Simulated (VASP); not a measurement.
# CaMg3 (Pm-3m) in VASP: a series of runs

CaMg3 is run at these levels: PBEsol; tasks: single point.

Everything below comes from runs of VASP 6.6.1. Logs are shortened: lines on timing, memory, paths and dates and some standing lists are left out, and cuts for length are marked.

## (1) The cell of the first run

The structure is cubic, space group Pm-3m (No. 221). Conventional cell: a = 4.399 Å, b = 4.399 Å, c = 4.399 Å, α = 90.00°, β = 90.00°, γ = 90.00°. Ca (site symmetry m-3m) has 12 Mg at 3.11 Å within 4.1 Å. Within 4.1 Å of Mg (site symmetry 4/mmm) lie 4 Ca at 3.11 Å and 8 Mg at 3.11 Å.

## (2) Single point, PBEsol

INCAR reads:

```
SYSTEM = CaMg3
PREC = Accurate
ENCUT = 600
EDIFF = 1E-6
ISMEAR = -1
SIGMA = 0.1
LREAL = .FALSE.
LASPH = .TRUE.
NELM = 120
ALGO = Normal
ISIF = 2
LWAVE = .FALSE.
LCHARG = .TRUE.
GGA = PS
LELF = .TRUE.
LVHAR = .TRUE.
NBANDS = 16
GGA_COMPAT = .FALSE.
```

KPOINTS reads:

```
Automatic mesh
0
G
  5 5 5
  0 0 0
```

POSCAR reads:

```
CaMg3
1.0
    4.3988968827      0.0000000000      0.0000000000
    0.0000000000      4.3988968827      0.0000000000
    0.0000000000      0.0000000000      4.3988968827
Ca Mg
1 3
Direct
    0.0000000000      0.0000000000      0.0000000000
    0.0000000000      0.5000000000      0.5000000000
    0.5000000000      0.0000000000      0.5000000000
    0.5000000000      0.5000000000      0.0000000000
```

Potentials or basis: VASP PAW PBE potentials, release 64 (Ca_sv, Mg).

On the command line:

```
> cat potpaw_PBE.64/Ca_sv/POTCAR potpaw_PBE.64/Mg/POTCAR > POTCAR
> mpirun -np 1 vasp_std > vasp.out
```

OUTCAR:

```text
SYSTEM = CaMg3
   PREC = Accurate
   ENCUT = 600
   EDIFF = 1E-6
   ISMEAR = -1
   LREAL = .FALSE.
   LASPH = .TRUE.
   NELM = 120
   ISIF = 2
   GGA = PS

 ion  position               nearest neighbor table
   1  0.000  0.000  0.000-   2 3.11   3 3.11   4 3.11   2 3.11   3 3.11   2 3.11   4 3.11   2 3.11
                             3 3.11   4 3.11   3 3.11   4 3.11
   2  0.000  0.500  0.500-   1 3.11   3 3.11   4 3.11   1 3.11   4 3.11   1 3.11   3 3.11   1 3.11
                             3 3.11   4 3.11   4 3.11   3 3.11
   3  0.500  0.000  0.500-   1 3.11   2 3.11   4 3.11   1 3.11   4 3.11   2 3.11   4 3.11   4 3.11
                             1 3.11   2 3.11   1 3.11   2 3.11
   4  0.500  0.500  0.000-   1 3.11   2 3.11   3 3.11   2 3.11   3 3.11   1 3.11   3 3.11   3 3.11
                             1 3.11   2 3.11   2 3.11   1 3.11

  LATTYP: Found a simple cubic cell.
 ALAT       =     4.3988968827

  Lattice vectors:

 A1 = (   4.3988968827,   0.0000000000,   0.0000000000)
 A2 = (   0.0000000000,   4.3988968827,   0.0000000000)
 A3 = (   0.0000000000,   0.0000000000,   4.3988968827)

Analysis of symmetry for initial positions (statically):
=====================================================================
 Subroutine PRICEL returns:
 Original cell was already a primitive cell.

 Routine SETGRP: Setting up the symmetry group for a
 simple cubic supercell.

 Subroutine GETGRP returns: Found 48 space group operations
 (whereof 48 operations were pure point group operations)
 out of a pool of 48 trial point group operations.

The static configuration has the point symmetry O_h .

Analysis of symmetry for dynamics (positions and initial velocities):
=====================================================================
 Subroutine PRICEL returns:
 Original cell was already a primitive cell.

 Routine SETGRP: Setting up the symmetry group for a
 simple cubic supercell.

 Subroutine GETGRP returns: Found 48 space group operations
 (whereof 48 operations were pure point group operations)
 out of a pool of 48 trial point group operations.

The dynamic configuration has the point symmetry O_h .

 Subroutine INISYM returns: Found 48 space group operations
 (whereof 48 operations are pure point group operations),
 and found     1 'primitive' translations

----------------------------------------------------------------------------------------

                                     Primitive cell

  volume of cell :      85.1199

  direct lattice vectors                    reciprocal lattice vectors
     4.398896883  0.000000000  0.000000000     0.227329721  0.000000000  0.000000000
     0.000000000  4.398896883  0.000000000     0.000000000  0.227329721  0.000000000
     0.000000000  0.000000000  4.398896883     0.000000000  0.000000000  0.227329721

  length of vectors
     4.398896883  4.398896883  4.398896883     0.227329721  0.227329721  0.227329721

  position of ions in fractional coordinates (direct lattice)
     0.000000000  0.000000000  0.000000000
     0.000000000  0.500000000  0.500000000
     0.500000000  0.000000000  0.500000000
     0.500000000  0.500000000  0.000000000

  ion indices of the primitive-cell ions
   primitive index   ion index
                 1           1
                 2           2
                 3           3
                 4           4

----------------------------------------------------------------------------------------

 KPOINTS: Automatic mesh

Automatic generation of k-mesh.
 Grid dimensions read from file:
 generate k-points for:    5    5    5

 Generating k-lattice:

  Cartesian coordinates                     Fractional coordinates (reciprocal lattice)
     0.045465944  0.000000000  0.000000000     0.200000000  0.000000000  0.000000000
     0.000000000  0.045465944  0.000000000     0.000000000  0.200000000  0.000000000
     0.000000000  0.000000000  0.045465944     0.000000000  0.000000000  0.200000000

  Length of vectors
     0.045465944  0.045465944  0.045465944

  Shift w.r.t. Gamma in fractional coordinates (k-lattice)
     0.000000000  0.000000000  0.000000000

 Subroutine IBZKPT returns following result:
 ===========================================

 Found     10 irreducible k-points:

 Following reciprocal coordinates:
            Coordinates               Weight
  0.000000  0.000000  0.000000      1.000000
  0.200000  0.000000  0.000000      6.000000
  0.400000  0.000000  0.000000      6.000000
  0.200000  0.200000  0.000000     12.000000
  0.400000  0.200000  0.000000     24.000000
  0.400000  0.400000  0.000000     12.000000
  0.200000  0.200000  0.200000      8.000000
  0.400000  0.200000  0.200000     24.000000
  0.400000  0.400000  0.200000     24.000000
  0.400000  0.400000  0.400000      8.000000
   k-points           NKPTS =     10   k-points in BZ     NKDIM =     10   number of bands    NBANDS=     16
   number of dos      NEDOS =    301   number of ions     NIONS =      4
[... 35 lines left out ...]
   GGA     = PS    functional components
   LHFCALC =     F    Hartree Fock is set to
   AEXX    =    0.0000 exact exchange contribution
   IVDW    =     0    specifies the selected vdW correction
   LEPSILON=     F    determine dielectric tensor
   LRPA    =     F    only Hartree local field effects (RPA)
 non-spin polarized calculation
  energy-cutoff  :      600.00
  volume of cell :       85.12
 maximum number of plane-waves:      2897
 NGX is ok and might be reduce to    36
   NGX = 17   NGY = 17   NGZ = 17

 number of electron      16.0000002 magnetization

 Free energy of the ion-electron system (eV)
  ---------------------------------------------------
  ext. energy  EPLUGINS =         0.00000000
  ---------------------------------------------------
  free energy    TOTEN  =        -6.96292410 eV

  energy without entropy =       -6.86464909  energy(sigma->0) =       -6.91378660

 E-fermi :   3.4456     XC(G=0):  -9.1788

 val. band max:        3.3843295258   @ k =   0.4000   0.4000   0.2000
 cond. band min:       3.4599224399   @ k =   0.4000   0.4000   0.4000
 fundamental gap:      0.0755929141
 Fermi energy:         3.4455978166

 k-point     1 :       0.0000    0.0000    0.0000
  band No.  band energies     occupation
      1     -36.9412      2.00000
      2     -18.1228      2.00000
      3     -18.1228      2.00000
      4     -18.1228      2.00000
      5      -3.2367      2.00000
      6       3.0055      1.97576
[... 8 lines left out ...]
     15      10.5245      0.00000
     16      10.5259      0.00000

 k-point     2 :       0.2000    0.0000    0.0000
  band No.  band energies     occupation
      1     -36.9407      2.00000
      2     -18.1354      2.00000
      3     -18.1220      2.00000
      4     -18.1220      2.00000
      5      -2.9035      2.00000
      6       1.5197      2.00000
[... 8 lines left out ...]
     15       8.8236      0.00000
     16      10.4250      0.00000

 k-point     3 :       0.4000    0.0000    0.0000
  band No.  band energies     occupation
      1     -36.9400      2.00000
      2     -18.1555      2.00000
      3     -18.1206      2.00000
      4     -18.1206      2.00000
      5      -1.9463      2.00000
      6      -0.3769      2.00000
[... 8 lines left out ...]
     15       7.5761      0.00000
     16       9.5064      0.00000

 k-point     4 :       0.2000    0.2000    0.0000
  band No.  band energies     occupation
      1     -36.9403      2.00000
      2     -18.1348      2.00000
      3     -18.1336      2.00000
      4     -18.1211      2.00000
      5      -2.5782      2.00000
      6       1.7104      2.00000
[... 8 lines left out ...]
     15       9.0899      0.00000
     16       9.7237      0.00000
[... 58 lines left out ...]
 k-point     8 :       0.4000    0.2000    0.2000
  band No.  band energies     occupation
      1     -36.9392      2.00000
      2     -18.1522      2.00000
      3     -18.1317      2.00000
      4     -18.1306      2.00000
      5      -1.3583      2.00000
      6       0.2057      2.00000
[... 8 lines left out ...]
     15       8.8072      0.00000
     16       8.9058      0.00000

 k-point     9 :       0.4000    0.4000    0.2000
  band No.  band energies     occupation
      1     -36.9385      2.00000
      2     -18.1498      2.00000
      3     -18.1494      2.00000
      4     -18.1293      2.00000
      5      -0.5499      2.00000
      6       0.9561      2.00000
[... 8 lines left out ...]
     15       8.7196      0.00000
     16       9.2980      0.00000

 k-point    10 :       0.4000    0.4000    0.4000
  band No.  band energies     occupation
      1     -36.9379      2.00000
      2     -18.1474      2.00000
      3     -18.1468      2.00000
      4     -18.1468      2.00000
      5       0.2294      2.00000
      6       1.5377      2.00000
[... 8 lines left out ...]
     15       9.3770      0.00000
     16       9.3770      0.00000

------------------------ aborting loop because EDIFF is reached ----------------------------------------

  FORCE on cell =-STRESS in cart. coord.  units (eV):
  Direction    XX          YY          ZZ          XY          YZ          ZX
  --------------------------------------------------------------------------------------
  -------------------------------------------------------------------------------------
  Total        5.3674801      5.3674801      5.3674801     -0.0000000      0.0000000     -0.0000000
  in kB      101.0298432    101.0298432    101.0298432     -0.0000000      0.0000000     -0.0000000
  external PRESSURE =     101.0298432 kB  Pullay stress =       0.0000000 kB

 VOLUME and BASIS-vectors are now :
 -----------------------------------------------------------------------------
  energy-cutoff  :      600.00
  volume of cell :       85.12
      direct lattice vectors                 reciprocal lattice vectors
     4.398896883  0.000000000  0.000000000     0.227329721  0.000000000  0.000000000
     0.000000000  4.398896883  0.000000000     0.000000000  0.227329721  0.000000000
     0.000000000  0.000000000  4.398896883     0.000000000  0.000000000  0.227329721

 POSITION                                       TOTAL-FORCE (eV/Angst)
 -----------------------------------------------------------------------------------
      0.00000      0.00000      0.00000         0.000000      0.000000      0.000000
      0.00000      2.19945      2.19945         0.000000      0.000000      0.000000
      2.19945      0.00000      2.19945         0.000000      0.000000      0.000000
      2.19945      2.19945      0.00000         0.000000      0.000000      0.000000
 -----------------------------------------------------------------------------------
    total drift:                                0.000000     -0.000000     -0.000000

  FREE ENERGIE OF THE ION-ELECTRON SYSTEM (eV)
  ---------------------------------------------------
  free  energy   TOTEN  =        -6.9629241021 eV

  energy  without entropy=       -6.8646490916  energy(sigma->0) =       -6.91378660
```

Wall time 34 s (1 thread of Intel Xeon (Emerald Rapids), shared host); peak memory 0.21 GiB.

What came out:

```yaml
Free_energy: -6.9629 eV
Pressure: 10.1 GPa
Band_gap_on_the_k_mesh: zero (bands 8 and 9 overlap by 1.00 eV)
```

Caveat: the cell stands under pressure; the PAW data sets were made with another functional, which shifts forces and pressure a little.

## (3) Single point, PBEsol

This run uses another cell than the first one, of 26.95 Å³/atom.

INCAR reads:

```
  PREC = Accurate
  ENCUT = 600
  EDIFF = 1E-6
  ISMEAR = -1
  SIGMA = 0.1
  LREAL = F
  LASPH = T
  NELM = 120
  ALGO = Normal
  ISIF = 2
  LWAVE = F
  LCHARG = T
  GGA = PS
  LELF = T
  LVHAR = T
  NBANDS = 16
  GGA_COMPAT = F
```

KPOINTS reads:

```
Automatic mesh
0
Gamma
  4 4 4
```

POSCAR reads:

```
CaMg3
1.0
    4.7591354156      0.0000000000      0.0000000000
    0.0000000000      4.7591354156      0.0000000000
    0.0000000000      0.0000000000      4.7591354156
Ca Mg
1 3
Direct
    0.0000000000      0.0000000000      0.0000000000
    0.5000000000      0.0000000000      0.0000000000
    0.0000000000      0.0000000000      0.5000000000
    0.0000000000      0.5000000000      0.0000000000
```

Potentials or basis: VASP PAW PBE potentials, release 64 (Ca_sv, Mg).

On the command line:

```
> cat potpaw_PBE.64/Ca_sv/POTCAR potpaw_PBE.64/Mg/POTCAR > POTCAR
> mpirun -np 1 vasp_std > vasp.out
```

Run time: 42 s. Hardware: 1 thread of Intel Xeon 8481C, shared host; peak memory 0.24 GiB.

The run converged. Its results:

```
Free energy            : 2.0713 eV
Pressure               : 20.1 GPa
Band gap on the k mesh : zero (bands 8 and 9 overlap by 1.72 eV)
```

Levels at points of the mesh, in eV from the Fermi level:
```tsv
k point	band 4	band 5	band 6	band 7	band 8	band 9	band 10	band 11	band 12	band 13
(0.00, 0.00, 0.00)	-22.33	-5.23	-0.75	-0.75	1.08	1.08	1.08	1.41	1.41	1.41
(0.50, 0.00, 0.00)	-22.33	-4.04	-2.83	-0.32	0.41	0.41	1.31	1.51	2.15	2.15
(0.50, 0.50, 0.00)	-22.33	-2.64	-1.84	-1.84	-1.55	0.63	0.63	1.07	1.67	3.53
(0.50, 0.50, 0.50)	-22.37	-1.13	-1.13	-1.13	-0.64	-0.64	-0.64	-0.59	1.74	1.74
```

Caveat: the cell stands under pressure; the PAW data sets were made with another functional, which shifts forces and pressure a little.

## (4) Single point, PBEsol

This run uses another cell than the first one, of 23.08 Å³/atom.

INCAR reads:

```
SYSTEM = CaMg3
ALGO = Normal ; EDIFF = 1E-6
ENCUT = 600 ; GGA = PS
GGA_COMPAT = .False. ; ISIF = 2
ISMEAR = -1 ; LASPH = .True.
LCHARG = .False. ; LREAL = .False.
LWAVE = .False. ; NBANDS = 16
NELM = 120 ; PREC = Accurate
SIGMA = 0.1
```

KPOINTS reads:

```
k-points
0
Gamma
  4 4 4
  0 0 0
```

POSCAR reads:

```
CaMg3
1.0
    4.5195908573      0.0000000000      0.0000000000
    0.0000000000      4.5195908573      0.0000000000
    0.0000000000      0.0000000000      4.5195908573
Ca Mg
1 3
Direct
    0.0000000000      0.0000000000      0.0000000000
    0.5000000000      0.0000000000      0.0000000000
    0.0000000000      0.0000000000      0.5000000000
    0.0000000000      0.5000000000      0.0000000000
```

On the command line:

```
> cat potpaw_PBE.64/Ca_sv/POTCAR potpaw_PBE.64/Mg/POTCAR > POTCAR
> mpirun -np 1 vasp_std > vasp.out
```

It used 24 s of CPU time on 1 thread of Intel Xeon 8481C, on a shared host.

The run converged. Its results:

```
Free energy            : 4.4628 eV
Pressure               : 30.1 GPa
Band gap on the k mesh : zero (bands 8 and 9 overlap by 1.41 eV)
```

Levels at points of the mesh, in eV from the Fermi level:
| k point | band 6 | band 7 | band 8 | band 9 | band 10 | band 11 |
| --- | --- | --- | --- | --- | --- | --- |
| (0.00, 0.00, 0.00) | -0.69 | -0.69 | 1.21 | 1.21 | 1.21 | 1.39 |
| (0.50, 0.00, 0.00) | -3.01 | -0.18 | 0.20 | 0.20 | 1.33 | 1.49 |
| (0.50, 0.50, 0.00) | -1.94 | -1.77 | -1.77 | 0.45 | 0.45 | 1.32 |
| (0.50, 0.50, 0.50) | -1.45 | -1.45 | -0.21 | -0.21 | -0.21 | 0.01 |

Caveat: the cell stands under pressure; the PAW data sets were made with another functional, which shifts forces and pressure a little.

## (5) Single point, PBEsol

This run uses another cell than the first one, of 26.45 Å³/atom.

INCAR reads:

```
PREC     = Accurate       # precision mode
ENCUT    = 600            # plane-wave cutoff, eV
EDIFF    = 1E-6           # SCF threshold, eV
ISMEAR   = -1             # smearing method
SIGMA    = 0.1            # smearing width, eV
LREAL    = F              # projectors in reciprocal space
LASPH    = T              # aspherical terms in the spheres
NELM     = 120            # most SCF steps
ALGO     = Normal         # electronic algorithm
ISIF     = 2              # what is computed and relaxed
LWAVE    = F              # write WAVECAR
LCHARG   = T              # write CHGCAR
GGA      = PS             # functional
LELF     = T              # ELF
LVHAR    = T            
NBANDS   = 16             # bands
GGA_COMPAT= F
```

KPOINTS reads:

```
regular mesh
0
Gamma
  5 5 5
```

POSCAR reads:

```
CaMg3
1.0
    4.7299345047      0.0000000000      0.0000000000
    0.0000000000      4.7299345047      0.0000000000
    0.0000000000      0.0000000000      4.7299345047
Ca Mg
1 3
Direct
    0.0000000000      0.0000000000      0.0000000000
    0.0000000000      0.5000000000      0.5000000000
    0.5000000000      0.0000000000      0.5000000000
    0.5000000000      0.5000000000      0.0000000000
```

On the command line:

```
> cat potpaw_PBE.64/Ca_sv/POTCAR potpaw_PBE.64/Mg/POTCAR > POTCAR
> mpirun -np 1 vasp_std > vasp.out
```

Run time: 23 s. Hardware: 1 thread of Intel Xeon 8481C, shared host; peak memory 0.24 GiB.

It converged, with:

```
Free energy            : -7.5126 eV
Pressure               : 0.0 GPa
Band gap on the k mesh : zero (bands 8 and 9 overlap by 1.00 eV)
```

Levels at points of the mesh, in eV from the Fermi level:
| k point | band 3 | band 4 | band 5 | band 6 | band 7 | band 8 | band 9 | band 10 | band 11 | band 12 |
| --- | --- | --- | --- | --- | --- | --- | --- | --- | --- | --- |
| (0.00, 0.00, 0.00) | -22.13 | -22.13 | -6.00 | -0.36 | -0.36 | 0.31 | 0.31 | 0.31 | 2.14 | 2.65 |

Caveat: the PAW data sets were made with another functional, which shifts forces and pressure a little.

## (6) Single point, PBEsol

This run uses another cell than the first one, of 67.74 Å³/atom.

INCAR reads:

```
SYSTEM = CaMg3
PREC = Accurate ; ENCUT = 600
EDIFF = 1E-6 ; ISMEAR = -1
SIGMA = 0.1 ; LREAL = .False.
LASPH = .True. ; NELM = 120
ALGO = Normal ; ISIF = 2
LWAVE = .False. ; LCHARG = .True.
GGA = PS ; LELF = .True.
LVHAR = .True. ; NBANDS = 16
GGA_COMPAT = .False.
```

KPOINTS reads:

```
regular mesh
0
Gamma
  4 4 4
  0 0 0
```

POSCAR reads:

```
CaMg3
1.0
    6.4709495649      0.0000000000      0.0000000000
    0.0000000000      6.4709495649      0.0000000000
    0.0000000000      0.0000000000      6.4709495649
Ca Mg
1 3
Direct
    0.0000000000      0.0000000000      0.0000000000
    0.5000000000      0.0000000000      0.0000000000
    0.0000000000      0.0000000000      0.5000000000
    0.0000000000      0.5000000000      0.0000000000
```

Potentials or basis: VASP PAW PBE potentials, release 64 (Ca_sv, Mg).

On the command line:

```
> cat potpaw_PBE.64/Ca_sv/POTCAR potpaw_PBE.64/Mg/POTCAR > POTCAR
> mpirun -np 1 vasp_std > vasp.out
```

Run time: 89 s. Hardware: 1 thread of Intel Xeon 8481C, shared host; peak memory 0.43 GiB.

The run converged. Its results:

```
Free energy            : -3.0575 eV
Pressure               : 0.0 GPa
Band gap on the k mesh : zero (bands 8 and 9 overlap by 0.55 eV)
```

Levels at points of the mesh, in eV from the Fermi level:
```tsv
k point	band 6	band 7	band 8	band 9	band 10	band 11
(0.00, 0.00, 0.00)	-1.37	-1.37	0.03	0.03	0.03	1.69
(0.50, 0.00, 0.00)	-2.37	-1.27	0.38	0.38	0.48	0.88
(0.50, 0.50, 0.00)	-2.17	-2.17	-0.24	-0.07	0.80	0.97
(0.50, 0.50, 0.50)	-1.96	-1.96	-1.78	-0.09	-0.09	-0.09
```

Caveat: the PAW data sets were made with another functional, which shifts forces and pressure a little.

## (7) The runs side by side

| cell | k mesh | gap on the mesh (eV) | pressure (GPa) |
| --- | --- | --- | --- |
| a = 4.399 Å, 4 atoms, atomic positions A | 5 × 5 × 5 | none | 10.1 |
| a = 4.759 Å, 4 atoms, atomic positions B | 4 × 4 × 4 | none | 20.1 |
| a = 4.520 Å, 4 atoms, atomic positions B | 4 × 4 × 4 | none | 30.1 |
| a = 4.730 Å, 4 atoms, atomic positions A | 5 × 5 × 5 | none | 0.0 |
| a = 6.471 Å, 4 atoms, atomic positions B | 4 × 4 × 4 | none | 0.0 |

Alike in all rows: task single point; level PBEsol; potentials or basis VASP PAW PBE potentials, release 64 (Ca_sv, Mg); no spin polarisation; cutoff (eV) 600; smearing fermi-dirac 0.1 eV.

Caveats: the PAW data sets were made with another functional, which shifts forces and pressure a little; the cell stands under pressure (at least some runs).

Absolute energies hang on the potentials; compare differences alone.

The gap in the log of VASP goes by the Fermi energy; the results here count the filled bands.